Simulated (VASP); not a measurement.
Calculation: LDA (Ceperley-Alder, Perdew-Zunger), VASP's LDA PAW potentials (set 64) (plane waves; VASP).

Input for VASP

POSCAR:
```
TlCl
1
    3.4887244125    -0.0000000000     0.0000000000
    0.0000000000     3.4887244125     0.0000000000
    0.0000000000     0.0000000000     3.4887244125
Tl Cl
1 1
Direct
  0.0000000000   0.0000000000   0.0000000000
  0.5000000000   0.5000000000   0.5000000000
```

KPOINTS:
```
Automatic
0
gamma
8 8 8
0 0 0
```

INCAR:
```
! general
SYSTEM  = TlCl
PREC    = Accurate
ENCUT   = 500   ! plane-wave cut-off (eV)
LREAL   = F   ! projection in real space or not
LASPH   = T   ! aspherical one-centre terms

! electronic loop
EDIFF   = 1E-6   ! SCF stop (eV)
NELM    = 100
ALGO    = Normal   ! blocked Davidson
LMAXMIX = 4   ! l cut-off of mixed one-centre charges

! smearing
ISMEAR  = 0   ! Gaussian
SIGMA   = 0.05

! ions
IBRION  = 2   ! conjugate gradients
NSW     = 40   ! most ionic steps
ISIF    = 3   ! ions, shape and volume
EDIFFG  = -0.02
PSTRESS = 100

! output
LWAVE   = F
LCHARG  = F
```

POTCAR, in this order: Tl_d Cl (LDA.64 set). Program: vasp_std.

Output of the run:

**OUTCAR**
```
 ion  position               nearest neighbor table
   1  0.000  0.000  0.000-   2 3.02   2 3.02   2 3.02   2 3.02   2 3.02   2 3.02   2 3.02   2 3.02
  LATTYP: Found a simple cubic cell.
 ALAT       =     3.4887244125
 Subroutine PRICEL returns:
 Original cell was already a primitive cell.
 Subroutine GETGRP returns: Found 48 space group operations
The static configuration has the point symmetry O_h .
The dynamic configuration has the point symmetry O_h .
 Subroutine INISYM returns: Found 48 space group operations
 Subroutine IBZKPT returns following result:
 Found     35 irreducible k-points:

 Following reciprocal coordinates:
            Coordinates               Weight
  0.000000  0.000000  0.000000      1.000000
  0.125000  0.000000  0.000000      6.000000
  0.250000  0.000000  0.000000      6.000000
  0.375000  0.000000  0.000000      6.000000
  0.500000  0.000000  0.000000      3.000000
  0.125000  0.125000  0.000000     12.000000
  0.250000  0.125000  0.000000     24.000000
  0.375000  0.125000  0.000000     24.000000
  0.500000  0.125000  0.000000     12.000000
  0.250000  0.250000  0.000000     12.000000
  0.375000  0.250000  0.000000     24.000000
  0.500000  0.250000  0.000000     12.000000
  0.375000  0.375000  0.000000     12.000000
  0.500000  0.375000  0.000000     12.000000
  0.500000  0.500000  0.000000      3.000000
  0.125000  0.125000  0.125000      8.000000
  0.250000  0.125000  0.125000     24.000000
  0.375000  0.125000  0.125000     24.000000
  0.500000  0.125000  0.125000     12.000000
  0.250000  0.250000  0.125000     24.000000
  0.375000  0.250000  0.125000     48.000000
  0.500000  0.250000  0.125000     24.000000
  0.375000  0.375000  0.125000     24.000000
  0.500000  0.375000  0.125000     24.000000
  0.500000  0.500000  0.125000      6.000000
  0.250000  0.250000  0.250000      8.000000
  0.375000  0.250000  0.250000     24.000000
  0.500000  0.250000  0.250000     12.000000
  0.375000  0.375000  0.250000     24.000000
  0.500000  0.375000  0.250000     24.000000
  0.500000  0.500000  0.250000      6.000000
  0.375000  0.375000  0.375000      8.000000
  0.500000  0.375000  0.375000     12.000000
  0.500000  0.500000  0.375000      6.000000
  0.500000  0.500000  0.500000      1.000000
   k-points           NKPTS =     35   k-points in BZ     NKDIM =     35   number of bands    NBANDS=     14
   number of dos      NEDOS =    301   number of ions     NIONS =      2
   total plane-waves  NPLWV =  21952
   dimension x,y,z NGX =    28 NGY =   28 NGZ =   28
   dimension x,y,z NGXF=    56 NGYF=   56 NGZF=   56
   ions per type =               1   1
   PREC   = accura    normal or accurate (medium, high low for compatibility)
   ISTART =      0    job   : 0-new  1-cont  2-samecut
   ICHARG =      2    charge: 1-file 2-atom 10-const
   ISPIN  =      1    spin polarized calculation?
   LNONCOLLINEAR =      F non collinear calculations
   LSORBIT =      F    spin-orbit coupling
   INIWAV =      1    electr: 0-lowe 1-rand  2-diag
   ENCUT  =  500.0 eV  36.75 Ry    6.06 a.u.   6.36  6.36  6.36*2*pi/ulx,y,z
   NELM   =    100;   NELMIN=  2; NELMDL= -5     # of ELM steps
   EDIFF  = 0.1E-05   stopping-criterion for ELM
   LREAL  =      F    real-space projection
   NLSPLINE    = F    spline interpolate recip. space projectors
   LMAXMIX     =    4 max onsite mixed and CHGCAR
   VOSKOWN=      0    Vosko Wilk Nusair interpolation
   EDIFFG = -.2E-01   stopping-criterion for IOM
   NSW    =     40    number of steps for IOM
   NBLOCK =      1;   KBLOCK =     40    inner block; outer block
   IBRION =      2    ionic relax: 0-MD 1-quasi-New 2-CG
   NFREE  =      1    steps in history (QN), initial steepest desc. (CG)
...
```

**OSZICAR**
```
       N       E                     dE             d eps       ncg     rms          rms(c)
DAV:   1     0.991167747681E+02    0.99117E+02   -0.10209E+04  1004   0.127E+03
DAV:   2    -0.375410900817E+01   -0.10287E+03   -0.10000E+03  1262   0.266E+02
DAV:   3    -0.698623844640E+01   -0.32321E+01   -0.32294E+01  1076   0.445E+01
DAV:   4    -0.700848866964E+01   -0.22250E-01   -0.22249E-01  1232   0.433E+00
DAV:   5    -0.700875918105E+01   -0.27051E-03   -0.27051E-03  1094   0.446E-01    0.649E+00
DAV:   6    -0.680776598142E+01    0.20099E+00   -0.42612E-01  1058   0.481E+00    0.412E+00
DAV:   7    -0.679447332747E+01    0.13293E-01   -0.83282E-02  1082   0.191E+00    0.178E+00
DAV:   8    -0.679239509844E+01    0.20782E-02   -0.11437E-02  1034   0.882E-01    0.124E-01
DAV:   9    -0.679223785720E+01    0.15724E-03   -0.51886E-04  1166   0.198E-01    0.440E-02
DAV:  10    -0.679223782920E+01    0.28001E-07   -0.14076E-04  1064   0.907E-02    0.211E-02
DAV:  11    -0.679223752812E+01    0.30108E-06   -0.12483E-05  1094   0.277E-02    0.110E-02
DAV:  12    -0.679223768338E+01   -0.15526E-06   -0.56653E-07   568   0.714E-03
   1 F= -.41419720E+01 E0= -.41419720E+01  d E =-.414197E+01
```

File OUTCAR:
```
------------------------ aborting loop because EDIFF is reached ----------------------------------------
  FORCE on cell =-STRESS in cart. coord.  units (eV):
  Direction    XX          YY          ZZ          XY          YZ          ZX
  --------------------------------------------------------------------------------------
  Total        2.6633276      2.6633276      2.6633276     -0.0000000      0.0000000      0.0000000
  in kB      100.4928520    100.4928520    100.4928520     -0.0000000      0.0000000      0.0000000
  external PRESSURE =       0.4928520 kB  Pullay stress =     100.0000000 kB
  volume of cell :       42.46
      direct lattice vectors                 reciprocal lattice vectors
     3.488724412  0.000000000  0.000000000     0.286637717  0.000000000  0.000000000
     0.000000000  3.488724412  0.000000000     0.000000000  0.286637717  0.000000000
     0.000000000  0.000000000  3.488724412     0.000000000  0.000000000  0.286637717
  FREE ENERGIE OF THE ION-ELECTRON SYSTEM (eV)
  ---------------------------------------------------
  free  energy   TOTEN  =        -6.7922376834 eV

  energy  without entropy=       -6.7922376834  energy(sigma->0) =       -6.79223768
  enthalpy is  TOTEN    =        -4.1419720175 eV   P V=        2.6502656659

 reached required accuracy - stopping structural energy minimisation
```
(Selected blocks of OUTCAR.)

**OUTCAR**
```
 val. band max:        6.3783867967   @ k =   0.5000   0.0000   0.0000

 cond. band min:       7.2095134293   @ k =   0.5000   0.5000   0.5000


 Fermi energy:         6.6095545397

 k-point     1 :       0.0000    0.0000    0.0000
  band No.  band energies     occupation
      1      -9.6207      2.00000
      2      -4.6479      2.00000
      3      -4.6479      2.00000
      4      -4.1014      2.00000
      5      -4.1014      2.00000
      6      -4.1014      2.00000
      7       0.8485      2.00000
      8       3.1976      2.00000
      9       3.1976      2.00000
     10       3.1976      2.00000
     11      13.0007      0.00000
     12      13.0007      0.00000
     13      15.0650      0.00000
     14      15.0650      0.00000

 k-point     2 :       0.1250    0.0000    0.0000
  band No.  band energies     occupation
      1      -9.5393      2.00000
      2      -4.6411      2.00000
      3      -4.5965      2.00000
      4      -4.1363      2.00000
      5      -4.1363      2.00000
      6      -4.0984      2.00000
      7       0.3647      2.00000
      8       3.3120      2.00000
      9       3.3120      2.00000
     10       3.6022      2.00000
     11      12.4661      0.00000
     12      13.0526      0.00000
     13      14.6096      0.00000
     14      14.6096      0.00000

 k-point     3 :       0.2500    0.0000    0.0000
  band No.  band energies     occupation
      1      -9.3288      2.00000
      2      -4.6246      2.00000
      3      -4.4872      2.00000
      4      -4.2182      2.00000
      5      -4.2182      2.00000
      6      -4.0909      2.00000
      7      -0.4951      2.00000
      8       3.6006      2.00000
      9       3.6006      2.00000
     10       4.4095      2.00000
     11      10.6886      0.00000
     12      13.1923      0.00000
     13      13.6267      0.00000
     14      13.6267      0.00000

 k-point     4 :       0.3750    0.0000    0.0000
  band No.  band energies     occupation
...
```

Unless said otherwise, spin-orbit coupling is left out, though it shifts the bands of the heavy elements here.

The compound is TlCl in the CsCl type structure. It was relaxed first under an external pressure of 10 GPa.
